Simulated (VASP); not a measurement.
Output of a VASP run:

File OUTCAR:
```
 ion  position               nearest neighbor table
   1  0.000  0.000  0.000-   2 2.44   2 2.44   2 2.44   2 2.44   2 2.44   2 2.44
   2  0.500  0.500  0.500-   1 2.44   1 2.44   1 2.44   1 2.44   1 2.44   1 2.44
  LATTYP: Found a face centered cubic cell.
 ALAT       =     4.8800000000
 Subroutine PRICEL returns:
 Original cell was already a primitive cell.
 Subroutine GETGRP returns: Found 48 space group operations
The static configuration has the point symmetry O_h .
The dynamic configuration has the point symmetry O_h .
 Subroutine INISYM returns: Found 48 space group operations
 Subroutine IBZKPT returns following result:
 Found     29 irreducible k-points:

 Following reciprocal coordinates:
            Coordinates               Weight
  0.000000  0.000000  0.000000      1.000000
  0.125000  0.000000  0.000000      8.000000
  0.250000  0.000000  0.000000      8.000000
  0.375000  0.000000  0.000000      8.000000
  0.500000  0.000000  0.000000      4.000000
  0.125000  0.125000  0.000000      6.000000
  0.250000  0.125000  0.000000     24.000000
  0.375000  0.125000  0.000000     24.000000
  0.500000  0.125000  0.000000     24.000000
 -0.375000  0.125000  0.000000     24.000000
 -0.250000  0.125000  0.000000     24.000000
 -0.125000  0.125000  0.000000     12.000000
  0.250000  0.250000  0.000000      6.000000
  0.375000  0.250000  0.000000     24.000000
  0.500000  0.250000  0.000000     24.000000
 -0.375000  0.250000  0.000000     24.000000
 -0.250000  0.250000  0.000000     12.000000
  0.375000  0.375000  0.000000      6.000000
  0.500000  0.375000  0.000000     24.000000
 -0.375000  0.375000  0.000000     12.000000
  0.500000  0.500000  0.000000      3.000000
  0.375000  0.250000  0.125000     24.000000
  0.500000  0.250000  0.125000     48.000000
 -0.375000  0.250000  0.125000     24.000000
  0.500000  0.375000  0.125000     24.000000
 -0.375000  0.375000  0.125000     48.000000
 -0.250000  0.375000  0.125000     24.000000
 -0.375000  0.500000  0.125000     12.000000
 -0.250000  0.500000  0.250000      6.000000
   k-points           NKPTS =     29   k-points in BZ     NKDIM =     29   number of bands    NBANDS=     24
   number of dos      NEDOS =    301   number of ions     NIONS =      2
   total plane-waves  NPLWV =  21952
   dimension x,y,z NGX =    28 NGY =   28 NGZ =   28
   dimension x,y,z NGXF=    56 NGYF=   56 NGZF=   56
   ions per type =               1   1
   PREC   = accura    normal or accurate (medium, high low for compatibility)
   ISTART =      0    job   : 0-new  1-cont  2-samecut
   ICHARG =      2    charge: 1-file 2-atom 10-const
   ISPIN  =      1    spin polarized calculation?
   LNONCOLLINEAR =      F non collinear calculations
   LSORBIT =      F    spin-orbit coupling
   INIWAV =      1    electr: 0-lowe 1-rand  2-diag
   ENCUT  =  520.0 eV  38.22 Ry    6.18 a.u.   6.42  6.42  6.42*2*pi/ulx,y,z
   NELM   =    100;   NELMIN=  2; NELMDL= -5     # of ELM steps
   EDIFF  = 0.1E-05   stopping-criterion for ELM
   LREAL  =      F    real-space projection
   NLSPLINE    = F    spline interpolate recip. space projectors
   LMAXMIX     =    4 max onsite mixed and CHGCAR
   VOSKOWN=      0    Vosko Wilk Nusair interpolation
   EDIFFG = 0.1E-04   stopping-criterion for IOM
   NSW    =      0    number of steps for IOM
   NBLOCK =      1;   KBLOCK =      1    inner block; outer block
   IBRION =     -1    ionic relax: 0-MD 1-quasi-New 2-CG
   NFREE  =      0    steps in history (QN), initial steepest desc. (CG)
   ISIF   =      2    stress and relaxation
   ISYM   =      2    0-nonsym 1-usesym 2-fastsym
   TEIN   =    0.0    initial temperature
   TEBEG  =    0.0;   TEEND  =   0.0 temperature during run
   SMASS  =  -3.00    Nose mass-parameter (am)
   PSTRESS=    0.0 pullay stress
   NELECT =      16.0000    total number of electrons
   EFERMI =   0.00;   METHOD = LEGACY
   ISMEAR =     0;   SIGMA  =   0.05  broadening in eV -4-tet -1-fermi 0-gaus
   IALGO  =     38    algorithm
...
```

**OSZICAR**
```
       N       E                     dE             d eps       ncg     rms          rms(c)
DAV:   1     0.623834336955E+02    0.62383E+02   -0.74918E+03  1392   0.668E+02
DAV:   2    -0.189982139106E+02   -0.81382E+02   -0.75979E+02  1744   0.192E+02
DAV:   3    -0.219018521698E+02   -0.29036E+01   -0.28778E+01  1832   0.280E+01
DAV:   4    -0.219204287163E+02   -0.18577E-01   -0.18574E-01  1576   0.230E+00
DAV:   5    -0.219204946724E+02   -0.65956E-04   -0.65956E-04  1728   0.123E-01    0.317E+01
DAV:   6    -0.184920969292E+02    0.34284E+01   -0.25365E+00  1712   0.154E+01    0.348E+01
DAV:   7    -0.182529450280E+02    0.23915E+00   -0.25828E-01  1672   0.373E+00    0.238E+01
DAV:   8    -0.182426749829E+02    0.10270E-01   -0.16612E-01  2040   0.268E+00    0.621E+00
DAV:   9    -0.182234124632E+02    0.19263E-01   -0.13129E-02  1920   0.114E+00    0.898E-01
DAV:  10    -0.182237734046E+02   -0.36094E-03   -0.36131E-03  1616   0.402E-01    0.145E-01
DAV:  11    -0.182235956744E+02    0.17773E-03   -0.13601E-04  1648   0.107E-01    0.116E-01
DAV:  12    -0.182235989278E+02   -0.32535E-05   -0.15617E-05  1640   0.261E-02    0.963E-02
DAV:  13    -0.182236008593E+02   -0.19314E-05   -0.44160E-06  1480   0.135E-02    0.109E-02
DAV:  14    -0.182236008537E+02    0.55411E-08   -0.19400E-07   936   0.318E-03
   1 F= -.18223601E+02 E0= -.18223593E+02  d E =-.151037E-04
```

File OUTCAR:
```
------------------------ aborting loop because EDIFF is reached ----------------------------------------
  FORCE on cell =-STRESS in cart. coord.  units (eV):
  Direction    XX          YY          ZZ          XY          YZ          ZX
  --------------------------------------------------------------------------------------
  Total        0.4521987      0.4521987      0.4521987      0.0000000      0.0000000     -0.0000000
  in kB       24.9367810     24.9367810     24.9367810      0.0000000      0.0000000     -0.0000000
  external PRESSURE =      24.9367810 kB  Pullay stress =       0.0000000 kB
  volume of cell :       29.05
      direct lattice vectors                 reciprocal lattice vectors
     0.000000000  2.440000000  2.440000000    -0.204918033  0.204918033  0.204918033
     2.440000000  0.000000000  2.440000000     0.204918033 -0.204918033  0.204918033
     2.440000000  2.440000000  0.000000000     0.204918033  0.204918033 -0.204918033
 POSITION                                       TOTAL-FORCE (eV/Angst)
 -----------------------------------------------------------------------------------
      0.00000      0.00000      0.00000        -0.000000     -0.000000     -0.000000
      2.44000      2.44000      2.44000         0.000000      0.000000      0.000000
 -----------------------------------------------------------------------------------
    total drift:                                0.000000      0.000000      0.000000
  FREE ENERGIE OF THE ION-ELECTRON SYSTEM (eV)
  ---------------------------------------------------
  free  energy   TOTEN  =       -18.2236008537 eV

  energy  without entropy=      -18.2235857500  energy(sigma->0) =      -18.22359330
```
(Selected blocks of OUTCAR.)

File POSCAR:
```
YN
1
    0.0000000000     2.4400000000     2.4400000000
    2.4400000000     0.0000000000     2.4400000000
    2.4400000000     2.4400000000     0.0000000000
Y N
1 1
Direct
  0.0000000000   0.0000000000   0.0000000000
  0.5000000000   0.5000000000   0.5000000000
```

Problem. Reconstruct the remaining input files.

Solution. This is not unique; one that fits is the input of the run itself, PBE GGA, plane waves, VASP's PBE PAW potentials (set 64).

### INCAR
```
# general
SYSTEM =YN
PREC   =Accurate
ENCUT  =520
LREAL  =.FALSE.
LASPH  =.TRUE.
NBANDS =24

# electronic loop
EDIFF  =1E-6
NELM   =100
ALGO   =Normal
LMAXMIX=4

# smearing
ISMEAR =0
SIGMA  =0.05

# functional
GGA    =PE

# ions
ISIF   =2

# output
LWAVE  =.FALSE.
LCHARG =.FALSE.
```

File KPOINTS:
```
K-points
0
G
 8 8 8
0 0 0
```

POTCAR, in this order: Y_sv N (PBE.64 set). Program: vasp_std.

The compound is YN in the rock salt structure. The cell was not relaxed at this level. The run is one of a series of settings (NBANDS = 24 against the base run), some of them coarse on purpose.
